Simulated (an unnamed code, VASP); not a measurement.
# Cross-check of KWS3 between VASP and the unnamed code, part 2 of 2

Wanted: the spread between two codes on one cell, functional and k mesh. The cell is generated by rule, not measured, and may not be a known phase. The cell is taken from a series of runs on this material, whose earlier steps may have relaxed, scaled, displaced or heated it; both programs get it as it stands.

VASP 6.6.1 and the unnamed code.

So far: The starting structure; VASP: relaxation of cell and atoms, PBE.

The structure was built from a prototype and need not be the compound's stable phase.

## 3. The unnamed code: relaxation of cell and atoms, PBE

Level of this step: the unnamed code beside VASP: Kohn-Sham DFT, plane waves, PBE (unnamed code).

The unnamed code runs on its default PAW (the set named soft_2) files.

The same cell, functional, mesh and smearing now go to the unnamed code, which takes its cutoff from its data sets.

input.yaml reads:

```yaml
crystal:
  lattice:
    - [4.9797, 0.0, 0.0]
    - [0.0, 4.9797, 0.0]
    - [0.0, 0.0, 4.9797]
  atoms:
    - { symbol: K, position: [0.0, 0.0, 0.0] }
    - { symbol: W, position: [0.5, 0.5, 0.5] }
    - { symbol: S, position: [0.5, 0.5, 0.0] }
    - { symbol: S, position: [0.5, 0.0, 0.5] }
    - { symbol: S, position: [0.0, 0.5, 0.5] }
kpoints:
  mp_grid: { grid: [4, 4, 4] }
hamiltonian:
  xc: pbe
scf:
  occupations: { method: fermi_dirac, width: 0.02 }
relax:
  f_tol: 0.01
  max_steps: 80
  cell: {}
```

Launch:

```console
$ dft run input.yaml --threads 4 --pin off --max-ram 9216MiB --backend cpu --events-out ev --progress --plain --runs-dir out
```

Numbers of over 12 decimals in the logs are rounded to 6 here.

The log of the run:

```text
Engine: dft, aarch64-unknown-linux-gnu
Pseudopotentials: kind: paw
Pseudopotential: K, paw, valence charge 9, recommended cutoff 420 eV (normal), K.paw
Pseudopotential: W, paw, valence charge 14, recommended cutoff 420 eV (normal), W.paw
Pseudopotential: S, paw, valence charge 6, recommended cutoff 420 eV (normal), S.paw
Functional definition: PBE
  parameter kappa = 0.804
  parameter beta = 0.066725
  exchange = pbe_x(kappa = kappa, mu = beta*pi^2/3)
  correlation = pbe_c(beta = beta)
Crystal: 5 atoms, lattice volume = 123.484 Å³
Basis set: ecut = 420 eV, 2469 PW (Γ), exchange–correlation on 72×72×72 points (8 copies of the dense FFT grid, shifted against one another)
Bands: 26, of which v1, the nominal top of the filled ones, is band 21 counted from 1 (20 counted from 0)
Symmetry: 48 space group operations
Space group: Pm-3m (ITA 221), of the structure as read, at distance tolerance 5.0e-5 Å
k-points: 10 of 64
Non-local potential: K, projectors of the file, l = 0: 3, l = 1: 2, l = 2: 2
Non-local potential: W, projectors of the file, l = 0: 3, l = 1: 2, l = 2: 2, l = 3: 1
Non-local potential: S, projectors of the file, l = 0: 2, l = 1: 2, l = 2: 2
PAW form: soft (Blöchl's): semilocal exchange-correlation on the pseudo side does not see the compensation charge
PAW one-centre angular grid: K, 110 points (default); XC on 64 Gauss nodes
PAW one-centre angular grid: W, 590 points (default); XC on 64 Gauss nodes
PAW one-centre angular grid: S, 110 points (default); XC on 64 Gauss nodes
Initial density: superposition of atomic densities (neutral atoms: chi_scale 0, normalization atom), corrected by the library's trained network
Initial wavefunctions: pseudopotential atomic-orbital guess
Functional: x = pbe(κ = 0.804, μ = 0.219515), c = pbe(β = 0.066725)
SCF iter   1: F=—  HF=-14631.059222 eV  |F-HF|=—  |Δ(HF+E_count)|=         —  Δρ=2.84e-3  dr2=4.45e-3  ethr=1.77e-3  ⟨swp⟩=7.4  Hψ=1346  notcnv=0
preconditioner: auto → LDOS  [metal: Δε(μ)=0.002 eV  Ē_g=8.949 eV  σ=0.020 eV  W_gap=0.03  n_scr=26 (ndim 8)  ℏωp=18.6 eV  f_vac=0.017  D(μ)=18.93/eV (n_scr^D=304)  β→1.0]
SCF iter   2: F=—  HF=-14631.060879 eV  |F-HF|=—  |Δ(HF+E_count)|=   1.66e-3  Δρ=1.02e-3  dr2=3.44e-3  ethr=1.08e-5  ⟨swp⟩=2.0  Hψ=592  notcnv=0  defer=8
SCF iter   3: F=—  HF=-14631.060729 eV  |F-HF|=—  |Δ(HF+E_count)|=   1.50e-4  Δρ=8.47e-4  dr2=2.22e-3  ethr=8.40e-6  ⟨swp⟩=1.0  Hψ=252  notcnv=0  defer=8
SCF iter   4: F=—  HF=-14631.060589 eV  |F-HF|=—  |Δ(HF+E_count)|=   1.40e-4  Δρ=6.59e-4  dr2=1.05e-3  ethr=5.43e-6  ⟨swp⟩=1.0  Hψ=252  notcnv=0  defer=8
SCF iter   5: F=—  HF=-14631.060435 eV  |F-HF|=—  |Δ(HF+E_count)|=   1.54e-4  Δρ=3.14e-4  dr2=2.23e-4  ethr=2.57e-6  ⟨swp⟩=2.0  Hψ=276  notcnv=0  defer=8
SCF iter   6: F=—  HF=-14631.060422 eV  |F-HF|=—  |Δ(HF+E_count)|=   1.28e-5  Δρ=8.09e-5  dr2=1.37e-5  ethr=5.45e-7  ⟨swp⟩=2.1  Hψ=293  notcnv=0  defer=8
SCF iter   7: F=—  HF=-14631.060740 eV  |F-HF|=—  |Δ(HF+E_count)|=   3.18e-4  Δρ=2.17e-5  dr2=9.55e-7  ethr=3.34e-8  ⟨swp⟩=2.0  Hψ=399  notcnv=0  defer=8
SCF iter   8: F=-14631.060741 eV  HF=-14631.060741 eV  |F-HF|=6.10e-9  |Δ(HF+E_count)|=   5.16e-7  Δρ=5.93e-6  dr2=4.32e-8  ethr=2.44e-10  ⟨swp⟩=3.0  Hψ=1105  notcnv=0
SCF 1 converged in 8 iterations: F = -14631.060741 eV  dr2 = 4.32e-8
  greatest PAW one-centre occupation: 1.000 electrons in one spin orbital (limit 2), on the W atom at site 1 (counted from 0), in its partial waves of l = 0
relax step   1: F+E_penalty+E_count = -14631.06074061 eV  Δ(F+E_penalty+E_count) = +0.000e0 eV  max|allowed force component| = 2.948e-29 eV/Å  Δτ_max = 0.0000 Å  P = -8.280 GPa  Ω = 123.484 Å³  (8 SCF iters, dr2 threshold 1.00e-7 eV, accepted)
[...]
relax step   2: F+E_penalty+E_count = -14631.45672643 eV  Δ(F+E_penalty+E_count) = -3.960e-1 eV  max|allowed force component| = 4.060e-29 eV/Å  Δτ_max = 0.0000 Å  P = +2.226 GPa  Ω = 106.718 Å³  energy of the carried Pulay correction = +1.195e-3 eV  (6 SCF iters, dr2 threshold 5.00e-7 eV, accepted)
[...]
relax step   3: F+E_penalty+E_count = -14631.47283853 eV  Δ(F+E_penalty+E_count) = -1.611e-2 eV  max|allowed force component| = 5.575e-30 eV/Å  Δτ_max = 0.0000 Å  P = -0.497 GPa  Ω = 109.877 Å³  energy of the carried Pulay correction = +9.563e-4 eV  (8 SCF iters, dr2 threshold 5.00e-7 eV, accepted)
[...]
relax step   4: F+E_penalty+E_count = -14631.47383695 eV  Δ(F+E_penalty+E_count) = -9.984e-4 eV  max|allowed force component| = 1.157e-29 eV/Å  Δτ_max = 0.0000 Å  P = -0.019 GPa  Ω = 109.287 Å³  energy of the carried Pulay correction = +1.000e-3 eV  (5 SCF iters, dr2 threshold 5.00e-7 eV, accepted)
[...]
relax step   5: F+E_penalty+E_count = -14631.47282297 eV  Δ(F+E_penalty+E_count) = +1.014e-3 eV  max|allowed force component| = 8.415e-30 eV/Å  Δτ_max = 0.0000 Å  P = -0.020 GPa  Ω = 109.287 Å³  stress off target by 2.00e-2 GPa  SCF on the basis re-selected at this cell (its energy is not comparable with the rows above)  (6 SCF iters)
basis re-selected at this cell: Δ(F+E_penalty+E_count) = +1.014e-3 eV, ΔP = -0.001 GPa vs the last step (what re-selecting the basis moved, of the pressure what is left beyond the Pulay correction that the steps carried, after the strain that the cell walked since its last selection, with what the two solves' SCF thresholds leave and, on support functions, any second-order correction that the steps lacked; it is no measure of the basis error at this ecutwfc). The dense FFT grid was sized anew with the basis: this SCF ran on 32×32×32 points, the steps before it on 36×36×36, so part of this shift can come from that change (see relax.cell in the input reference). [rest of the remark cut]
SCF converged after 6 iterations
Free energy (F): -14631.472823 eV
Harris-Foulkes:  -14631.472823 eV  (|F-HF|=2.00e-11)
Internal energy: -14631.450994 eV  (E = F + TS)
E sigma→0 (E₀):  -14631.461908 eV
Entropy (-TS):   -0.021829 eV (-4.366 meV/atom)
Fermi energy:    8.153855 eV
--- Per-component energies (eV) ---
  E_band       = -342.879137
  E_kinetic    = 1025.024509
  E_local      = -2208.477676  (includes V_loc(G=0)·N_el)
  E_nonlocal   = 97.096369
  E_hartree    = 788.523972
  E_xc         = -693.047625
  E_vxc        = -665.444264  (∫ρ·V_xc dr)
  E_paw        = -11144.738207  (= ΣΔE_a)
  E_vpaw       = -168.125968  (= ΣTr[D̂ρ^β])
  E_aug_tail   = -0.000066  (compensation charges beyond the density's cutoff)
  E_ewald      = -2495.832269
  E_smearing   = -0.021829  (= −TS)
  E_closure    = 0.000000  (closes the sum)
  Σ components = -14631.472823   (vs F -14631.472823, Δ=0.00e0)
--- Forces (eV/Å), atoms counted from 1 ---
  atom   1  K      0.00000000     0.00000000     0.00000000
  atom   2  W     -0.00000000    -0.00000000     0.00000000
  atom   3  S      0.00000000    -0.00000000    -0.00000000
  atom   4  S     -0.00000000    -0.00000000    -0.00000000
  atom   5  S     -0.00000000     0.00000000     0.00000000
  max |Σ_I F_I| component: 1.12e-29 eV/Å
--- Stress (GPa, compression-positive) ---
       -0.020038      -0.000000      -0.000000
       -0.000000      -0.020038       0.000000
       -0.000000       0.000000      -0.020038
  P = ⅓ Tr σ = -0.0200 GPa (-0.200 kbar)
--- Relaxed structure (4 steps of the walk, 4 accepted, 1 SCFs on fresh bases) ---
  F+E_penalty+E_count = -14631.47282297 eV   max|allowed force component| = 8.415e-30 eV/Å   (the final SCF, on the basis selected at the relaxed cell)
  cell:  # Å, volume = 109.2871 Å³
    - [4.781047, 0, 0]
    - [0, 4.781047, 0]
    - [0, 0, 4.781047]
  atoms:
    - { symbol: K, position: [0, 0, 0] }
    - { symbol: W, position: [0.5, 0.5, 0.5] }
    - { symbol: S, position: [0.5, 0.5, 0] }
    - { symbol: S, position: [0.5, 0, 0.5] }
    - { symbol: S, position: [0, 0.5, 0.5] }
```

Wall time 3.7 s (4 threads of Arm Neoverse V2, shared host); peak memory 0.41 GiB.

Reading the cycles: dr2 is the Hartree energy of the density residual (eV), the measure of convergence; HF is the Harris–Foulkes estimate of the energy, which meets the free energy F at convergence.

## 4. Comparison

Known differences besides the potentials themselves: the cutoff is 420 eV in the unnamed code and 600 eV in VASP; the unnamed code adds a Pulay correction to the stress that steers its cell, VASP none. Total energies have different zeros and are not compared.

Compared:

```
                                         quantity  unnamed   VASP  difference
                                      volume (Å³)  109.29  109.39     -0.10 %
edge a after relaxation, in the typed setting (Å)   4.781   4.783     -0.03 %
```

## 5. Results

* difference in volume (relaxation of cell and atoms, PBE): -0.095 %

In words: The difference in volume is -0.095 % (relaxation of cell and atoms, PBE), within the 1.2 % picked in this series as the mark of a large difference, as far as the stopping tolerances let one tell. Such differences can come from data sets, numerical settings and the points named under the comparisons, not from the functional's error against experiment.

[Lines on the potential files, build, host, timing and source positions are cut from VASP's logs without a mark.]

[Logs are printed without paths, hosts, clocks, repeated set-up lines and the standing remarks that a program may print on its own settings, such as how far it seeks lower states.]

[Hosts, paths, dates, database ids (printed as entryN), source tags and the programs' standing remarks are cut or masked in the printed files.]

[VASP runs that did not converge can be left out without a line of their own.]
